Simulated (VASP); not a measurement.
# LaAs (Pm-3m) in VASP: further runs

LaAs is run at these levels: r2SCAN; tasks: single point.

Program: VASP 6.6.1. These are calculated values, not measurements. Logs are shortened: lines on timing, memory, paths and dates and some standing lists are left out, and cuts for length are marked.

**1. The cell of the first run**

Symmetry: Pm-3m, No. 221, cubic system. The conventional cell has a = 3.706 Å, b = 3.706 Å, c = 3.706 Å, α = 90.00°, β = 90.00°, γ = 90.00°. La (site symmetry m-3m) has 8 As at 3.21 Å and 6 La at 3.71 Å within 4.2 Å. As (site symmetry m-3m) has 8 La at 3.21 Å and 6 As at 3.71 Å within 4.2 Å.

**2. Single point, r2SCAN (25.45 Å³/atom)**

File POSCAR:

```
LaAs
1.0
    3.7062335977      0.0000000000      0.0000000000
    0.0000000000      3.7062335977      0.0000000000
    0.0000000000      0.0000000000      3.7062335977
La As
1 1
Direct
    0.0000000000      0.0000000000      0.0000000000
    0.5000000000      0.5000000000      0.5000000000
```

File INCAR.step1:

```
ALGO     = Normal         # electronic algorithm
EDIFF    = 1E-5           # SCF threshold, eV
ENCUT    = 550            # plane-wave cutoff, eV
GGA      = PE             # functional
GGA_COMPAT= F            
ISMEAR   = -1             # smearing method
LASPH    = T              # aspherical terms in the spheres
LCHARG   = F              # write CHGCAR
LMAXMIX  = 6              # l up to which the mixer works
LREAL    = F              # projectors in reciprocal space
LWAVE    = T              # write WAVECAR
NBANDS   = 15             # bands
NELM     = 200            # most SCF steps
PREC     = Accurate       # precision mode
SIGMA    = 0.02           # smearing width, eV
```

File INCAR.step2:

```
ALGO     = Normal         # electronic algorithm
EDIFF    = 1E-6           # SCF threshold, eV
ENCUT    = 550            # plane-wave cutoff, eV
GGA_COMPAT= F            
ISIF     = 2              # what is computed and relaxed
ISMEAR   = -1             # smearing method
ISTART   = 1            
LASPH    = T              # aspherical terms in the spheres
LCHARG   = F              # write CHGCAR
LMAXMIX  = 6              # l up to which the mixer works
LMIXTAU  = T            
LREAL    = F              # projectors in reciprocal space
LWAVE    = F              # write WAVECAR
METAGGA  = R2SCAN         # meta-GGA
NBANDS   = 15             # bands
NELM     = 200            # most SCF steps
PREC     = Accurate       # precision mode
SIGMA    = 0.02           # smearing width, eV
```

File KPOINTS:

```
k-points
0
Gamma
  6 6 6
```

Potentials or basis: VASP PAW PBE potentials, release 64 (La, As).

The run is started by

```bash
> cat potpaw_PBE.64/La/POTCAR potpaw_PBE.64/As/POTCAR > POTCAR
> cp INCAR.step1 INCAR
> mpirun -np 1 vasp_std > vasp.out
> cp INCAR.step2 INCAR
> mpirun -np 1 vasp_std > vasp.out
```

OUTCAR:

```text
EDIFF = 1E-6
   ENCUT = 550
   ISIF = 2
   ISMEAR = -1
   ISTART = 1
   LASPH = T
   LREAL = F
   METAGGA = R2SCAN
   NELM = 200
   PREC = Accurate

 ion  position               nearest neighbor table
   1  0.000  0.000  0.000-   2 3.21   2 3.21   2 3.21   2 3.21   2 3.21   2 3.21   2 3.21   2 3.21

   2  0.500  0.500  0.500-   1 3.21   1 3.21   1 3.21   1 3.21   1 3.21   1 3.21   1 3.21   1 3.21

  LATTYP: Found a simple cubic cell.
 ALAT       =     3.7062335977

  Lattice vectors:

 A1 = (   3.7062335977,   0.0000000000,   0.0000000000)
 A2 = (   0.0000000000,   3.7062335977,   0.0000000000)
 A3 = (   0.0000000000,   0.0000000000,   3.7062335977)

Analysis of symmetry for initial positions (statically):
=====================================================================
 Subroutine PRICEL returns:
 Original cell was already a primitive cell.

 Routine SETGRP: Setting up the symmetry group for a
 simple cubic supercell.

 Subroutine GETGRP returns: Found 48 space group operations
 (whereof 48 operations were pure point group operations)
 out of a pool of 48 trial point group operations.

The static configuration has the point symmetry O_h .

Analysis of symmetry for dynamics (positions and initial velocities):
=====================================================================
 Subroutine PRICEL returns:
 Original cell was already a primitive cell.

 Routine SETGRP: Setting up the symmetry group for a
 simple cubic supercell.

 Subroutine GETGRP returns: Found 48 space group operations
 (whereof 48 operations were pure point group operations)
 out of a pool of 48 trial point group operations.

The dynamic configuration has the point symmetry O_h .

 Subroutine INISYM returns: Found 48 space group operations
 (whereof 48 operations are pure point group operations),
 and found     1 'primitive' translations

----------------------------------------------------------------------------------------

                                     Primitive cell

  volume of cell :      50.9094

  direct lattice vectors                    reciprocal lattice vectors
     3.706233598  0.000000000  0.000000000     0.269815697  0.000000000  0.000000000
     0.000000000  3.706233598  0.000000000     0.000000000  0.269815697  0.000000000
     0.000000000  0.000000000  3.706233598     0.000000000  0.000000000  0.269815697

  length of vectors
     3.706233598  3.706233598  3.706233598     0.269815697  0.269815697  0.269815697

  position of ions in fractional coordinates (direct lattice)
     0.000000000  0.000000000  0.000000000
     0.500000000  0.500000000  0.500000000

  ion indices of the primitive-cell ions
   primitive index   ion index
                 1           1
                 2           2

----------------------------------------------------------------------------------------

 KPOINTS: k-points

Automatic generation of k-mesh.
 Grid dimensions read from file:
 generate k-points for:    6    6    6

 Generating k-lattice:

  Cartesian coordinates                     Fractional coordinates (reciprocal lattice)
     0.044969283  0.000000000  0.000000000     0.166666667  0.000000000  0.000000000
     0.000000000  0.044969283  0.000000000     0.000000000  0.166666667  0.000000000
     0.000000000  0.000000000  0.044969283     0.000000000  0.000000000  0.166666667

  Length of vectors
     0.044969283  0.044969283  0.044969283

  Shift w.r.t. Gamma in fractional coordinates (k-lattice)
     0.000000000  0.000000000  0.000000000

 Subroutine IBZKPT returns following result:
 ===========================================

 Found     20 irreducible k-points:

 Following reciprocal coordinates:
            Coordinates               Weight
  0.000000  0.000000  0.000000      1.000000
  0.166667  0.000000  0.000000      6.000000
  0.333333  0.000000  0.000000      6.000000
  0.500000  0.000000  0.000000      3.000000
  0.166667  0.166667  0.000000     12.000000
  0.333333  0.166667  0.000000     24.000000
[... 12 lines left out ...]
  0.500000  0.500000  0.333333      6.000000
  0.500000  0.500000  0.500000      1.000000
   k-points           NKPTS =     20   k-points in BZ     NKDIM =     20   number of bands    NBANDS=     15
   number of dos      NEDOS =    301   number of ions     NIONS =      2
   total plane-waves  NPLWV =  21952
   dimension x,y,z NGX =    28 NGY =   28 NGZ =   28
   dimension x,y,z NGXF=    56 NGYF=   56 NGZF=   56
   ions per type =               1   1
   NGX,Y,Z   is equivalent  to a cutoff of  12.56, 12.56, 12.56 a.u.
   NGXF,Y,Z  is equivalent  to a cutoff of  25.12, 25.12, 25.12 a.u.
 SYSTEM =  unknown system
   PREC   = accura    normal or accurate (medium, high low for compatibility)
   ISTART =      1    job   : 0-new  1-cont  2-samecut
   ICHARG =      0    charge: 1-file 2-atom 10-const
   ISPIN  =      1    spin polarized calculation?
   LNONCOLLINEAR =      F non collinear calculations
   LSORBIT =      F    spin-orbit coupling
   LASPH  =      T    aspherical Exc in radial PAW
   ENCUT  =  550.0 eV  40.42 Ry    6.36 a.u.   7.09  7.09  7.09*2*pi/ulx,y,z
   NELM   =    200;   NELMIN=  2; NELMDL=  0     # of ELM steps
   EDIFF  = 0.1E-05   stopping-criterion for ELM
   LREAL  =      F    real-space projection
   EDIFFG = 0.1E-04   stopping-criterion for IOM
   NSW    =      0    number of steps for IOM
   IBRION =     -1    ionic relax: 0-MD 1-quasi-New 2-CG
   NFREE  =      0    steps in history (QN), initial steepest desc. (CG)
   ISIF   =      2    stress and relaxation
   ISYM   =      2    0-nonsym 1-usesym 2-fastsym
   POTIM  = 0.5000    time-step for ionic-motion
   TEBEG  =    0.0;   TEEND  =   0.0 temperature during run
   PSTRESS=    0.0 pullay stress
   NELECT =      16.0000    total number of electrons
   NUPDOWN=      -1.0000    fix difference up-down
   EMIN   =  10.00;   EMAX   =-10.00  energy-range for DOS
   EFERMI =   0.00;   METHOD = LEGACY
   ISMEAR =    -1;   SIGMA  =   0.02  broadening in eV -4-tet -1-fermi 0-gaus
   EFERMI_NEDOS =   21; number of points for ismear=-14 and -15
   IALGO  =     38    algorithm
   IMIX   =      4    mixing-type and parameters
     AMIX     =   0.40;   BMIX     =  1.00
     AMIX_MAG =   1.60;   BMIX_MAG =  1.00
  volume/ion in A,a.u.               =      25.45       171.78
  Fermi-wavevector in a.u.,A,eV,Ry     =   1.113052  2.103363 16.856044  1.238884
  Thomas-Fermi vector in A             =   2.249633
   LORBIT       =      0    0 simple, 1 ext, 2 COOP (PROOUT), +10 PAW based schemes
   METAGGA = R2SCAN    functional components
   LHFCALC =     F    Hartree Fock is set to
   AEXX    =    0.0000 exact exchange contribution
   IVDW    =     0    specifies the selected vdW correction
   LEPSILON=     F    determine dielectric tensor
   LRPA    =     F    only Hartree local field effects (RPA)
 non-spin polarized calculation
  energy-cutoff  :      550.00
  volume of cell :       50.91
 maximum number of plane-waves:      1506
   NGX = 15   NGY = 15   NGZ = 15

 number of electron      15.9999999 magnetization

 Free energy of the ion-electron system (eV)
  ---------------------------------------------------
  ext. energy  EPLUGINS =         0.00000000
  ---------------------------------------------------
  free energy    TOTEN  =       -47.30779609 eV

  energy without entropy =      -47.30649006  energy(sigma->0) =      -47.30714307

 E-fermi :   7.9201     XC(G=0): -10.8501

 val. band max:        7.8787602705   @ k =   0.5000   0.3333   0.0000
 cond. band min:       8.0254160201   @ k =   0.3333   0.0000   0.0000
 fundamental gap:      0.1466557496
 Fermi energy:         7.9201279363

 k-point     1 :       0.0000    0.0000    0.0000
  band No.  band energies     occupation
      1     -25.9654      2.00000
      2      -8.9053      2.00000
      3      -8.9053      2.00000
      4      -8.9053      2.00000
      5      -3.2310      2.00000
      6       7.3729      2.00000
      7       7.3729      2.00000
      8       8.1718      0.00001
      9       8.1718      0.00001
     10       8.1718      0.00001
     11      10.4819      0.00000
     12      10.4819      0.00000
     13      10.4819      0.00000
     14      10.7345      0.00000
     15      11.3457      0.00000

 k-point     2 :       0.1667    0.0000    0.0000
  band No.  band energies     occupation
      1     -25.9448      2.00000
      2      -9.2003      2.00000
      3      -8.8780      2.00000
      4      -8.8780      2.00000
      5      -2.8678      2.00000
      6       6.2866      2.00000
      7       7.5578      2.00000
      8       7.8639      1.88642
      9       7.8639      1.88642
     10       8.7908      0.00000
     11      10.3949      0.00000
     12      10.4720      0.00000
     13      10.4720      0.00000
     14      10.6937      0.00000
     15      11.0378      0.00000

 k-point     3 :       0.3333    0.0000    0.0000
  band No.  band energies     occupation
      1     -25.9032      2.00000
      2      -9.7196      2.00000
      3      -8.8226      2.00000
      4      -8.8226      2.00000
      5      -2.1079      2.00000
      6       4.5052      2.00000
      7       7.2786      2.00000
      8       7.2786      2.00000
      9       8.0254      0.01029
     10      10.0157      0.00000
     11      10.1273      0.00000
     12      10.4660      0.00000
     13      10.4660      0.00000
     14      10.6230      0.00000
     15      10.8763      0.00000

 k-point     4 :       0.5000    0.0000    0.0000
  band No.  band energies     occupation
      1     -25.8822      2.00000
      2      -9.9534      2.00000
      3      -8.7945      2.00000
      4      -8.7945      2.00000
      5      -1.6689      2.00000
      6       3.6761      2.00000
      7       7.0063      2.00000
      8       7.0063      2.00000
      9       8.3602      0.00000
     10       9.8922      0.00000
     11      10.3261      0.00000
     12      10.4698      0.00000
     13      10.4698      0.00000
     14      10.5919      0.00000
     15      10.8611      0.00000
[... 235 lines left out ...]
 k-point    18 :       0.5000    0.3333    0.3333
  band No.  band energies     occupation
      1     -25.7687      2.00000
      2      -9.5739      2.00000
      3      -9.3535      2.00000
      4      -9.3143      2.00000
      5      -1.6950      2.00000
      6       4.3520      2.00000
      7       4.4981      2.00000
      8       5.6124      2.00000
      9      10.2725      0.00000
     10      10.3202      0.00000
     11      10.4460      0.00000
     12      10.7609      0.00000
     13      10.7801      0.00000
     14      10.8291      0.00000
     15      10.8994      0.00000

 k-point    19 :       0.5000    0.5000    0.3333
  band No.  band energies     occupation
      1     -25.7499      2.00000
      2      -9.5193      2.00000
      3      -9.5193      2.00000
      4      -9.2937      2.00000
      5      -1.5475      2.00000
      6       4.2262      2.00000
      7       4.2262      2.00000
      8       4.6885      2.00000
      9      10.3583      0.00000
     10      10.4668      0.00000
     11      10.4668      0.00000
     12      10.7939      0.00000
     13      10.7939      0.00000
     14      10.8266      0.00000
     15      10.8750      0.00000

 k-point    20 :       0.5000    0.5000    0.5000
  band No.  band energies     occupation
      1     -25.7315      2.00000
      2      -9.4741      2.00000
      3      -9.4741      2.00000
      4      -9.4741      2.00000
      5      -1.2253      2.00000
      6       3.8230      2.00000
      7       3.8230      2.00000
      8       3.8230      2.00000
      9      10.4860      0.00000
     10      10.4860      0.00000
     11      10.4860      0.00000
     12      10.8130      0.00000
     13      10.8130      0.00000
     14      10.8130      0.00000
     15      10.8684      0.00000

------------------------ aborting loop because EDIFF is reached ----------------------------------------

  FORCE on cell =-STRESS in cart. coord.  units (eV):
  Direction    XX          YY          ZZ          XY          YZ          ZX
  --------------------------------------------------------------------------------------
  -------------------------------------------------------------------------------------
  Total        0.6989695      0.6989695      0.6989695     -0.0000000      0.0000000      0.0000000
  in kB       21.9973546     21.9973546     21.9973546     -0.0000000      0.0000000      0.0000000
  external PRESSURE =      21.9973546 kB  Pullay stress =       0.0000000 kB

 VOLUME and BASIS-vectors are now :
 -----------------------------------------------------------------------------
  energy-cutoff  :      550.00
  volume of cell :       50.91
      direct lattice vectors                 reciprocal lattice vectors
     3.706233598  0.000000000  0.000000000     0.269815697  0.000000000  0.000000000
     0.000000000  3.706233598  0.000000000     0.000000000  0.269815697  0.000000000
     0.000000000  0.000000000  3.706233598     0.000000000  0.000000000  0.269815697

 POSITION                                       TOTAL-FORCE (eV/Angst)
 -----------------------------------------------------------------------------------
      0.00000      0.00000      0.00000         0.000000      0.000000      0.000000
      1.85312      1.85312      1.85312         0.000000      0.000000      0.000000
 -----------------------------------------------------------------------------------
    total drift:                                0.000000      0.000000     -0.000000

  FREE ENERGIE OF THE ION-ELECTRON SYSTEM (eV)
  ---------------------------------------------------
  free  energy   TOTEN  =       -47.3077960875 eV

  energy  without entropy=      -47.3064900617  energy(sigma->0) =      -47.30714307
```

Run time: 57 s. Hardware: 1 thread of Intel Xeon 8259CL, shared host; peak memory 0.16 GiB.

Results:

```yaml
Free_energy: -47.3078 eV
Pressure: 2.2 GPa
Band_gap_on_the_k_mesh: zero (bands 8 and 9 overlap by 0.40 eV)
```

Levels at points of the mesh, in eV from the Fermi level:
| k point | band 6 | band 7 | band 8 | band 9 | band 10 | band 11 |
| --- | --- | --- | --- | --- | --- | --- |
| (0.00, 0.00, 0.00) | -0.55 | -0.55 | 0.25 | 0.25 | 0.25 | 2.56 |
| (0.50, 0.00, 0.00) | -4.24 | -0.91 | -0.91 | 0.44 | 1.97 | 2.41 |
| (0.50, 0.50, 0.00) | -2.00 | -2.00 | 0.34 | 0.45 | 2.44 | 2.44 |
| (0.50, 0.50, 0.50) | -4.10 | -4.10 | -4.10 | 2.57 | 2.57 | 2.57 |

Caveat: the structure was generated, so it needn't be the stable form of LaAs; semilocal functionals underestimate gaps, and a narrow one can read as zero; the PAW data sets were made with another functional, which shifts forces and pressure a little; spin-orbit coupling is left out, which moves the levels of the heavy elements.

**3. Single point, r2SCAN**

This run uses another cell than the first one, of 26.24 Å³/atom.

File POSCAR:

```
LaAs
1.0
    3.7440549201      0.0000000000      0.0000000000
    0.0000000000      3.7440549201      0.0000000000
    0.0000000000      0.0000000000      3.7440549201
La As
1 1
Direct
    0.0000000000      0.0000000000      0.0000000000
    0.5000000000      0.5000000000      0.5000000000
```

File INCAR.step1:

```
ALGO = Normal
EDIFF = 1E-5
ENCUT = 550
GGA = PE
GGA_COMPAT = False
ISMEAR = -1
LASPH = True
LCHARG = False
LMAXMIX = 6
LREAL = False
LWAVE = True
NBANDS = 15
NELM = 200
PREC = Accurate
SIGMA = 0.02
```

File INCAR.step2:

```
ALGO = Normal
EDIFF = 1E-6
ENCUT = 550
GGA_COMPAT = False
ISIF = 2
ISMEAR = -1
ISTART = 1
LASPH = True
LCHARG = True
LELF = True
LMAXMIX = 6
LMIXTAU = True
LREAL = False
LVHAR = True
LWAVE = False
METAGGA = R2SCAN
NBANDS = 15
NELM = 200
PREC = Accurate
SIGMA = 0.02
```

KPOINTS is that of step 2.

Potentials or basis: VASP PAW PBE potentials, release 64 (La, As).

The run is started by

```bash
> cat potpaw_PBE.64/La/POTCAR potpaw_PBE.64/As/POTCAR > POTCAR
> cp INCAR.step1 INCAR
> mpirun -np 1 vasp_std > vasp.out
> cp INCAR.step2 INCAR
> mpirun -np 1 vasp_std > vasp.out
```

OUTCAR:

```text
EDIFF = 1E-6
   ENCUT = 550
   ISIF = 2
   ISMEAR = -1
   ISTART = 1
   LASPH = True
   LREAL = False
   METAGGA = R2SCAN
   NELM = 200
   PREC = Accurate

 ion  position               nearest neighbor table
   1  0.000  0.000  0.000-   2 3.24   2 3.24   2 3.24   2 3.24   2 3.24   2 3.24   2 3.24   2 3.24

   2  0.500  0.500  0.500-   1 3.24   1 3.24   1 3.24   1 3.24   1 3.24   1 3.24   1 3.24   1 3.24

  LATTYP: Found a simple cubic cell.
 ALAT       =     3.7440549201

[... 541 lines left out ...]

------------------------ aborting loop because EDIFF is reached ----------------------------------------

  FORCE on cell =-STRESS in cart. coord.  units (eV):
  Direction    XX          YY          ZZ          XY          YZ          ZX
  --------------------------------------------------------------------------------------
  -------------------------------------------------------------------------------------
  Total       -0.0342669     -0.0342669     -0.0342669      0.0000000      0.0000000      0.0000000
  in kB       -1.0460654     -1.0460654     -1.0460654      0.0000000      0.0000000      0.0000000
  external PRESSURE =      -1.0460654 kB  Pullay stress =       0.0000000 kB

 VOLUME and BASIS-vectors are now :
 -----------------------------------------------------------------------------
  energy-cutoff  :      550.00
  volume of cell :       52.48
      direct lattice vectors                 reciprocal lattice vectors
     3.744054920  0.000000000  0.000000000     0.267090099  0.000000000  0.000000000
     0.000000000  3.744054920  0.000000000     0.000000000  0.267090099  0.000000000
     0.000000000  0.000000000  3.744054920     0.000000000  0.000000000  0.267090099

 POSITION                                       TOTAL-FORCE (eV/Angst)
 -----------------------------------------------------------------------------------
      0.00000      0.00000      0.00000         0.000000      0.000000      0.000000
      1.87203      1.87203      1.87203         0.000000      0.000000      0.000000
 -----------------------------------------------------------------------------------
    total drift:                                0.000000     -0.000000     -0.000000

  FREE ENERGIE OF THE ION-ELECTRON SYSTEM (eV)
  ---------------------------------------------------
  free  energy   TOTEN  =       -47.3181296367 eV

  energy  without entropy=      -47.3169551090  energy(sigma->0) =      -47.31754237
```

Wall time 56 s (1 thread of Intel Xeon 8259CL, shared host); peak memory 0.16 GiB.

What came out:

```yaml
Free_energy: -47.3181 eV
Pressure: -0.1 GPa
Band_gap_on_the_k_mesh: zero (bands 8 and 9 overlap by 0.41 eV)
```

Caveat: the structure was generated, so it needn't be the stable form of LaAs; semilocal functionals underestimate gaps, and a narrow one can read as zero; the PAW data sets were made with another functional, which shifts forces and pressure a little; spin-orbit coupling is left out, which moves the levels of the heavy elements.

(Continued in part 2 of 2.)

The gap in the log of VASP goes by the Fermi energy; the results here count the filled bands.